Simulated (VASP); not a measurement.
# RPA total energies of BaTiO3

Aim: total energies of BaTiO3 from exact exchange and RPA correlation, beside cheaper functionals. The scan starts from a database cell, scaled to the smallest volume of the series. The cell has space group P4mm. Left out of this account: 4 further runs (empty bands, exx and self-consistent run: the chain at volume ratio 0.99 didn't finish; RPA: ended at its time limit). The start is a cell from a database of measured crystal structures.

Program: VASP 6.6.1. Level of theory: LDA, no spin polarisation; plane waves and PAW (Ba_sv_GW, Ti_sv_GW, O_GW), in the first sound run; inputs show where later runs differ. Results are calculated unless marked as measured.

The database entry behind the starting cell differs from later determinations by our own check (c/a about 0.6 % short), so it need not match the best structure at ambient conditions.

## 1. Set-up

Symmetry: P4mm, No. 99, tetragonal system. Conventional cell: a = 3.890 Å, b = 3.890 Å, c = 3.908 Å, α = 90.00°, β = 90.00°, γ = 90.00°. Nearest to Ba lie 12 O at 2.71 to 2.80 Å. Ti has 6 O at 1.84 to 2.07 Å nearest. O has 2 Ti at 1.95 Å and 4 Ba at 2.71 to 2.80 Å nearest. O has 2 Ti at 1.84 to 2.07 Å and 4 Ba at 2.75 Å nearest. Farther neighbours and most contacts between anions are not listed.

Structure file:

```xyz
5
Lattice="3.8902 0.0000 0.0000 0.0000 3.8902 0.0000 0.0000 0.0000 3.9079" Properties=species:S:1:pos:R:3 pbc="T T T"
Ba    0.0000    0.0000    0.0000
Ti    1.9451    1.9451    1.9149
O     0.0000    1.9451    2.0204
O     1.9451    0.0000    2.0204
O     1.9451    1.9451    0.0742
```

## 2. Orbitals, volume ratio 0.92

RPA gives no stress here, so the energy is scanned over volumes, at one cutoff and mesh. Volumes are given as ratios to a reference cell, and this first cell is that cell scaled to 0.92. Each point starts from LDA orbitals, tightly converged.

Contents of INCAR:

```
SYSTEM = BaTiO3
PREC = Accurate
ENCUT = 460
EDIFF = 1E-08
NELM = 100
ISMEAR = 0
SIGMA = 0.05
LREAL = .FALSE.
ALGO = Normal
GGA = CA
NBANDS = 26
LASPH = .TRUE.
LORBIT = 11
LWAVE = .TRUE.
LCHARG = .FALSE.
KPAR = 4
```

Contents of POSCAR:

```
BaTiO3
1.0
    3.8901607871      0.0000000000      0.0000000000
    0.0000000000      3.8901607871      0.0000000000
    0.0000000000      0.0000000000      3.9078619037
Ba Ti O
1 1 3
Direct
    0.0000000000      0.0000000000      0.0000000000
    0.5000000000      0.5000000000      0.4900000000
    0.0000000000      0.5000000000      0.5170000000
    0.5000000000      0.0000000000      0.5170000000
    0.5000000000      0.5000000000      0.0190000000
```

Contents of KPOINTS:

```
Automatic mesh
0
Gamma
4 4 4
0 0 0
```

The projector-augmented-wave data sets are Ba_sv_GW, Ti_sv_GW and O_GW (LDA family, release 64).

The run is started by

```bash
$ mpirun -np 4 vasp_std
```

The program printed:

```text
[banner, memory and clock lines left out]
running    4 mpi-ranks, on    1 nodes
 distrk:  each k-point on    1 cores,    4 groups
 distr:  one band on    1 cores,    1 groups

 POSCAR found type information on POSCAR BaTiO
 POSCAR found :  3 types and       5 ions
 LDA part: xc-table for (Slater(with rela. corr.)+CA(PZ))
 , standard interpolation
 POSCAR, INCAR and KPOINTS ok, starting setup
 FFT: planning ... GRIDC
 FFT: planning ... GRID_SOFT
 FFT: planning ... GRID
 WAVECAR not read
 entering main loop
       N       E                     dE             d eps       ncg     rms          rms(c)
DAV:   1     0.657129450482E+03    0.65713E+03   -0.17375E+04   968   0.156E+03
DAV:   2     0.744783225817E+02   -0.58265E+03   -0.55588E+03  1588   0.728E+02
DAV:   3    -0.556194742522E+02   -0.13010E+03   -0.12516E+03  1584   0.303E+02
DAV:   4    -0.629785873401E+02   -0.73591E+01   -0.73082E+01  1504   0.702E+01
DAV:   5    -0.633009151534E+02   -0.32233E+00   -0.32110E+00  1640   0.213E+01    0.276E+01
DAV:   6    -0.499920224025E+02    0.13309E+02   -0.79625E+01  1776   0.102E+02    0.155E+01
DAV:   7    -0.497174586586E+02    0.27456E+00   -0.88789E+00  1712   0.406E+01    0.228E+01
DAV:   8    -0.499223153918E+02   -0.20486E+00   -0.34269E-01  1728   0.648E+00    0.274E+01
DAV:   9    -0.495725802424E+02    0.34974E+00   -0.68914E-01  1704   0.109E+01    0.639E+00
DAV:  10    -0.495111459107E+02    0.61434E-01   -0.22889E-01  1712   0.553E+00    0.406E+00
DAV:  11    -0.495303525335E+02   -0.19207E-01   -0.90549E-02  1638   0.443E+00    0.666E+00
DAV:  12    -0.495090542136E+02    0.21298E-01   -0.54124E-02  1536   0.421E+00    0.237E+00
DAV:  13    -0.495079695402E+02    0.10847E-02   -0.11185E-02  1720   0.141E+00    0.131E+00
DAV:  14    -0.495080214777E+02   -0.51937E-04   -0.35897E-04  1584   0.207E-01    0.137E+00
DAV:  15    -0.495079820344E+02    0.39443E-04   -0.19643E-04  1584   0.244E-01    0.883E-01
DAV:  16    -0.495079846454E+02   -0.26110E-05   -0.10830E-04  1576   0.136E-01    0.425E-01
DAV:  17    -0.495079547359E+02    0.29910E-04   -0.51563E-05  1704   0.121E-01    0.174E-01
DAV:  18    -0.495079494919E+02    0.52440E-05   -0.22539E-05  1704   0.668E-02    0.416E-02
DAV:  19    -0.495079495070E+02   -0.15089E-07   -0.71689E-07  1488   0.116E-02    0.376E-02
DAV:  20    -0.495079493457E+02    0.16127E-06   -0.17526E-06  1576   0.138E-02    0.343E-02
DAV:  21    -0.495079493046E+02    0.41174E-07   -0.17506E-07  1414   0.484E-03    0.577E-03
DAV:  22    -0.495079493046E+02   -0.77762E-10   -0.21529E-08   992   0.156E-03
   1 F= -.49507949E+02 E0= -.49507949E+02  d E =-.126480E-12
 writing wavefunctions
```

Elapsed: 17 s, on 4 MPI ranks of AMD EPYC 7R43, shared host; peak memory 0.56 GiB; 64 s of CPU time.

Lines that name or quote the potential files are left out of all logs, and their timing lines are given in words.

OUTCAR, selected parts (step 2):

```text
ion  position               nearest neighbor table
   1  0.000  0.000  0.000-   3 2.71   4 2.71   3 2.71   4 2.71   5 2.75   5 2.75   5 2.75   5 2.75

  LATTYP: Found a simple tetragonal cell.
 ALAT       =     3.8901607871
 C/A-ratio  =     1.0045502275

 Subroutine GETGRP returns: Found  8 space group operations
 (whereof  8 operations were pure point group operations)

The static configuration has the point symmetry C_4v.

 Found     18 irreducible k-points:

   k-points           NKPTS =     18   k-points in BZ     NKDIM =     18   number of bands    NBANDS=     26

   dimension x,y,z NGX =    28 NGY =   28 NGZ =   28
   dimension x,y,z NGXF=    56 NGYF=   56 NGZF=   56

   ENCUT  =  460.0 eV  33.81 Ry    5.81 a.u.   6.80  6.80  6.83*2*pi/ulx,y,z

   NELECT =      40.0000    total number of electrons

 k-points in reciprocal lattice and weights: Automatic mesh
   0.00000000  0.00000000  0.00000000       0.016
   0.25000000  0.00000000  0.00000000       0.062
   0.50000000  0.00000000  0.00000000       0.031
   0.25000000  0.25000000  0.00000000       0.062
   0.50000000  0.25000000  0.00000000       0.062
   0.50000000  0.50000000  0.00000000       0.016
   0.00000000  0.00000000  0.25000000       0.031
   0.25000000  0.00000000  0.25000000       0.125
   0.50000000  0.00000000  0.25000000       0.062
[...]
0.50000000  0.25000000  0.50000000       0.062
   0.50000000  0.50000000  0.50000000       0.016

 average (electrostatic) potential at core
       1 -67.8060       2 -95.8893       3 -68.5326       4 -68.5326       5 -68.6405

 E-fermi :   6.0859

 k-point     1 :       0.0000    0.0000    0.0000
  band No.  band energies     occupation
    ...
     16       4.4377      2.00000
     17       4.5269      2.00000
     18       5.6784      2.00000
     19       5.6784      2.00000
     20       5.6909      2.00000
     21       7.7511      0.00000
     22       8.0000      0.00000
     23       8.0000      0.00000
     24      10.5348      0.00000
     25      10.5735      0.00000
    ...

 k-point     2 :       0.2500    0.0000    0.0000
  band No.  band energies     occupation
    ...
     16       4.0375      2.00000
     17       4.1143      2.00000
     18       4.6244      2.00000
     19       5.2484      2.00000
     20       5.3749      2.00000
     21       8.0630      0.00000
     22       8.8671      0.00000
     23       8.8864      0.00000
     24      10.5879      0.00000
     25      11.9581      0.00000
    ...

 k-point     3 :       0.5000    0.0000    0.0000
  band No.  band energies     occupation
    ...
     16       3.7261      2.00000
     17       3.9191      2.00000
     18       4.0457      2.00000
     19       4.9405      2.00000
     20       5.0697      2.00000
     21       8.1380      0.00000
     22       9.7767      0.00000
     23       9.8192      0.00000
     24      10.5780      0.00000
     25      12.6404      0.00000
    ...

  Total        1.9252653      1.9252653      2.4303142      0.0000000     -0.0000000      0.0000000
  in kB       52.1587106     52.1587106     65.8413450      0.0000000     -0.0000000      0.0000000
  external PRESSURE =      56.7195887 kB  Pullay stress =       0.0000000 kB

  energy-cutoff  :      460.00
  volume of cell :       59.14
      direct lattice vectors                 reciprocal lattice vectors
     3.890160787  0.000000000  0.000000000     0.257058784  0.000000000  0.000000000
     0.000000000  3.890160787  0.000000000     0.000000000  0.257058784  0.000000000
     0.000000000  0.000000000  3.907861904     0.000000000  0.000000000  0.255894406

 POSITION                                       TOTAL-FORCE (eV/Angst)
 -----------------------------------------------------------------------------------
      0.00000      0.00000      0.00000         0.000000      0.000000      0.080024
      1.94508      1.94508      1.91485         0.000000     -0.000000      0.122611
      0.00000      1.94508      2.02036         0.000000      0.000000     -0.041874
      1.94508      0.00000      2.02036         0.000000      0.000000     -0.041874
      1.94508      1.94508      0.07425         0.000000     -0.000000     -0.118887
 -----------------------------------------------------------------------------------
    total drift:                                0.000000      0.000000     -0.000435

  FREE ENERGIE OF THE ION-ELECTRON SYSTEM (eV)
  ---------------------------------------------------
  free  energy   TOTEN  =       -49.5079493046 eV

  energy  without entropy=      -49.5079493046  energy(sigma->0) =      -49.50794930

 total charge
# of ion       s       p       d       f       tot
--------------------------------------------------
    1        2.490   5.752   0.375   0.101   8.717
    2        2.238   6.163   1.492   0.047   9.940
    3        1.535   3.443   0.000   0.000   4.977
    4        1.535   3.443   0.000   0.000   4.977
    5        1.538   3.444   0.000   0.000   4.981
--------------------------------------------------
tot          9.336  22.243   1.867   0.148  33.594

[... 3 further parts left out ...]
```

The gap is read on the k-mesh alone, so it is an upper bound where the band edges lie off the mesh.

A gap read on the k-mesh alone can miss the band edges.

This step gave:

```
free energy (TOTEN)            : -49.51 eV
Fermi energy                   : 6.086 eV
pressure                       : 5.672 GPa
gap on the k-mesh              : 1.900 eV
least direct gap on the k-mesh : 2.060 eV
```

## 3. Exact exchange, volume ratio 0.92

This step: Hartree-Fock energy on LDA orbitals, no spin polarisation; plane waves and PAW (Ba_sv_GW, Ti_sv_GW, O_GW) (VASP 6.6.1).

The Hartree-Fock energy is evaluated once on these orbitals (ALGO = Eigenval, NELM = 1), without letting them relax. It uses the mesh of the correlation step, and the total energy is their sum.

Contents of INCAR:

```
SYSTEM = BaTiO3
PREC = Accurate
ENCUT = 460
ISMEAR = 0
SIGMA = 0.05
LREAL = .FALSE.
GGA = CA
NBANDS = 26
LASPH = .TRUE.
ALGO = Eigenval
NELM = 1
LHFCALC = .TRUE.
AEXX = 1
ALDAC = 0
AGGAC = 0
PRECFOCK = Normal
LWAVE = .FALSE.
LCHARG = .FALSE.
```

POSCAR is that of step 2.

KPOINTS is that of step 2.

The WAVECAR or CHGCAR of an earlier step is read.

The run is started by

```bash
$ mpirun -np 4 vasp_std
```

The program printed:

```text
[banner, memory and clock lines left out]
running    4 mpi-ranks, on    1 nodes
 distrk:  each k-point on    4 cores,    1 groups
 distr:  one band on    1 cores,    4 groups

 POSCAR found type information on POSCAR BaTiO
 POSCAR found :  3 types and       5 ions
 LDA part: xc-table for (Slater(with rela. corr.)+CA(PZ))
 , standard interpolation
|                                                                             |
|           W    W    AA    RRRRR   N    N  II  N    N   GGGG   !!!           |
|           W    W   A  A   R    R  NN   N  II  NN   N  G    G  !!!           |
|           W    W  A    A  R    R  N N  N  II  N N  N  G       !!!           |
|           W WW W  AAAAAA  RRRRR   N  N N  II  N  N N  G  GGG   !            |
|           WW  WW  A    A  R   R   N   NN  II  N   NN  G    G                |
|           W    W  A    A  R    R  N    N  II  N    N   GGGG   !!!           |
|                                                                             |
|     The number of bands has been changed from the values supplied in        |
|     The orbitals not found in the WAVECAR file will be initialized with     |
|     random numbers, which is usually adequate. For correlated               |
|     calculations, however, you should redo the groundstate calculation.     |
|     I found NBANDS = 26. Now, NBANDS = 28.                                  |
|                                                                             |

 found WAVECAR, reading the header
  number of bands has changed, file:    26 present:    28
  trying to continue reading WAVECAR, but it might fail
 POSCAR, INCAR and KPOINTS ok, starting setup
 FFT: planning ... GRIDC
 FFT: planning ... GRID_SOFT
 FFT: planning ... GRID
 reading WAVECAR
 random initialization beyond band           26
 the WAVECAR file was read successfully
 initial charge from wavefunction
 entering main loop
       N       E                     dE             d eps       ncg     rms          rms(c)
EIG:   1    -0.860602710687E+02   -0.86060E+02    0.00000E+00     0   0.000E+00
   1 F= -.86060271E+02 E0= -.86060271E+02  d E =-.476635E-21
```

It took 5.8 min on 4 MPI ranks; peak memory 0.51 GiB.

OUTCAR, selected parts (step 3):

```text
The static configuration has the point symmetry C_4v.

 Found     18 irreducible k-points:

   k-points           NKPTS =     18   k-points in BZ     NKDIM =     64   number of bands    NBANDS=     28

   NELECT =      40.0000    total number of electrons

  exchange ACFDT corr.  =         0.00000000  see jH, gK, PRB 81, 115126

 E-fermi :   6.1731

 k-point     1 :       0.0000    0.0000    0.0000
  band No.  band energies     occupation
    ...
     16      -0.5241      2.00000
     17      -0.5268      2.00000
     18       1.3591      2.00000
     19       1.3591      2.00000
     20       1.1362      2.00000
     21      15.6671      0.00000
     22      15.5316      0.00000
     23      15.5316      0.00000
     24      18.5902      0.00000
     25      18.8237      0.00000
    ...

 k-point     2 :       0.2500    0.0000    0.0000
  band No.  band energies     occupation
    ...
     16      -0.5791      2.00000
     17      -0.7520      2.00000
     18      -0.2127      2.00000
     19       1.0220      2.00000
     20       0.8149      2.00000
     21      15.7701      0.00000
     22      16.7783      0.00000
     23      16.7596      0.00000
     24      19.1654      0.00000
     25      18.5878      0.00000
    ...

 POSITION                                       TOTAL-FORCE (eV/Angst)
 -----------------------------------------------------------------------------------
      0.00000      0.00000      0.00000         0.000000     -0.000000      0.131103
      1.94508      1.94508      1.91485         0.000000      0.000000     -0.298169
      0.00000      1.94508      2.02036         0.000000     -0.000000     -0.127372
      1.94508      0.00000      2.02036         0.000000     -0.000000     -0.127372
      1.94508      1.94508      0.07425        -0.000000     -0.000000      0.421810
 -----------------------------------------------------------------------------------
    total drift:                               -0.000001     -0.000001     -0.027735

  FREE ENERGIE OF THE ION-ELECTRON SYSTEM (eV)
  ---------------------------------------------------
  free  energy   TOTEN  =       -86.0602710687 eV

  energy  without entropy=      -86.0602710687  energy(sigma->0) =      -86.06027107

[... 7 parts as in an earlier step ...]

[... 5 further parts left out ...]
```

Numbers from this step:

- free energy (TOTEN): -86.0603 eV

The Hartree-Fock energy on these orbitals is -17.2121 eV an atom.

## 4. Empty bands, volume ratio 0.92

This step: LDA, no spin polarisation; plane waves and PAW (Ba_sv_GW, Ti_sv_GW, O_GW) (VASP 6.6.1).

ALGO = Exact makes the empty bands from the converged ground state in one step. LOPTICS writes the k-derivatives of the orbitals (WAVEDER), which give the long-wavelength limit of the screening.

Contents of INCAR:

```
SYSTEM = BaTiO3
PREC = Accurate
ENCUT = 460
ISMEAR = 0
SIGMA = 0.05
LREAL = .FALSE.
GGA = CA
NBANDS = 1200
LASPH = .TRUE.
ALGO = Exact
NELM = 1
LWAVE = .TRUE.
LCHARG = .FALSE.
LOPTICS = .TRUE.
NEDOS = 1000
CSHIFT = 0.1
```

POSCAR is that of step 3.

KPOINTS is that of step 3.

The run is started by

```bash
$ mpirun -np 4 vasp_std
```

The program printed:

```text
[banner, memory and clock lines left out]
running    4 mpi-ranks, on    1 nodes
 distrk:  each k-point on    4 cores,    1 groups
 distr:  one band on    1 cores,    4 groups

 POSCAR found type information on POSCAR BaTiO
 POSCAR found :  3 types and       5 ions
 LDA part: xc-table for (Slater(with rela. corr.)+CA(PZ))
 , standard interpolation
 found WAVECAR, reading the header
  number of bands has changed, file:    26 present:  1200
  trying to continue reading WAVECAR, but it might fail
 POSCAR, INCAR and KPOINTS ok, starting setup
 FFT: planning ... GRIDC
 FFT: planning ... GRID_SOFT
 FFT: planning ... GRID
 reading WAVECAR
 random initialization beyond band           26
 the WAVECAR file was read successfully
 initial charge from wavefunction
 entering main loop
       N       E                     dE             d eps       ncg     rms          rms(c)
DIA:   1    -0.495079493108E+02   -0.49508E+02    0.00000E+00     0   0.000E+00
   1 F= -.49507949E+02 E0= -.49507949E+02  d E =-.779646E-26
 writing wavefunctions
 optical routines
 imaginary and real dielectric function
 recalculating local potential from charge density
 direction            1
 direction            2
 direction            3
```

Elapsed: 68 s, on 4 MPI ranks; peak memory 1.7 GiB.

OUTCAR, selected parts (step 4):

```text
The static configuration has the point symmetry C_4v.

 Found     18 irreducible k-points:

   k-points           NKPTS =     18   k-points in BZ     NKDIM =     18   number of bands    NBANDS=   1200

   NELECT =      40.0000    total number of electrons

 E-fermi :   6.2133

 k-point     1 :       0.0000    0.0000    0.0000
  band No.  band energies     occupation
    ...
     16       4.4376      2.00000
     17       4.5269      2.00000
     18       5.6783      2.00000
     19       5.6783      2.00000
     20       5.6908      2.00000
     21       7.7512      0.00000
     22       8.0001      0.00000
     23       8.0001      0.00000
     24      10.5074      0.00000
     25      10.5732      0.00000
    ...

 k-point     2 :       0.2500    0.0000    0.0000
  band No.  band energies     occupation
    ...
     16       4.0374      2.00000
     17       4.1142      2.00000
     18       4.6243      2.00000
     19       5.2484      2.00000
     20       5.3749      2.00000
     21       8.0630      0.00000
     22       8.8672      0.00000
     23       8.8865      0.00000
     24      10.5880      0.00000
     25      11.7996      0.00000
    ...

  Total        1.9254362      1.9254362      2.4305251      0.0000000     -0.0000000      0.0000000
  in kB       52.1633418     52.1633418     65.8470578      0.0000000     -0.0000000      0.0000000
  external PRESSURE =      56.7245805 kB  Pullay stress =       0.0000000 kB

 POSITION                                       TOTAL-FORCE (eV/Angst)
 -----------------------------------------------------------------------------------
      0.00000      0.00000      0.00000         0.000000     -0.000000      0.080002
      1.94508      1.94508      1.91485        -0.000000      0.000000      0.122714
      0.00000      1.94508      2.02036        -0.000000     -0.000000     -0.041873
      1.94508      0.00000      2.02036        -0.000000     -0.000000     -0.041873
      1.94508      1.94508      0.07425        -0.000000      0.000000     -0.118970
 -----------------------------------------------------------------------------------
    total drift:                                0.000000      0.000000     -0.000455

  FREE ENERGIE OF THE ION-ELECTRON SYSTEM (eV)
  ---------------------------------------------------
  free  energy   TOTEN  =       -49.5079493108 eV

  energy  without entropy=      -49.5079493108  energy(sigma->0) =      -49.50794931

 plasma frequency squared (from intraband transitions) (eV^2)
  --------------------------------------------------------------------------------------
       0.000       0.000       0.000
       0.000       0.000       0.000
       0.000       0.000       0.000

[... 7 parts as in an earlier step ...]

[... 5 further parts left out ...]
```

WAVECAR now holds 1200 bands for 40 electrons. Its independent-particle dielectric tensor has xx, yy, zz = 7.0, 7.0, 6.8 on this mesh, which isn't tested for convergence in mesh or bands and lacks local fields.

(Part 1 of 4 ends here.)

[Lines on the potential files, build, host, timing and source positions are cut from VASP's logs without a mark.]

[Logs are printed without paths, hosts, clocks, repeated set-up lines and the standing remarks that a program may print on its own settings, such as how far it seeks lower states.]

[Hosts, paths, dates, database ids (printed as entryN), source tags and the programs' standing remarks are cut or masked in the printed files.]

[Pressures printed for these runs are not shown converged in the cutoff: they can be off by several GPa and have the wrong sign.]
